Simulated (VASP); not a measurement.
Computed with PBEsol GGA, VASP's PBE PAW potentials (set 64) (plane waves; VASP 6.6.1).

Gaps are without spin-orbit coupling.

| Item | Value |
|---|---|
| volume per atom | 25.55 Å³/atom |
| band gap (over mesh and band path) | 4.04 eV |
| smallest direct gap (over mesh and band path) | 4.04 eV |

Question: Which relaxed crystal gives these values?
(A) ZnCl2, I-42d (122)
(B) HgO, P3_121 (152)
(C) KF, Fm-3m (225)
(D) HfO2, Fm-3m (225)

Answer: A, ZnCl2, I-42d (122)
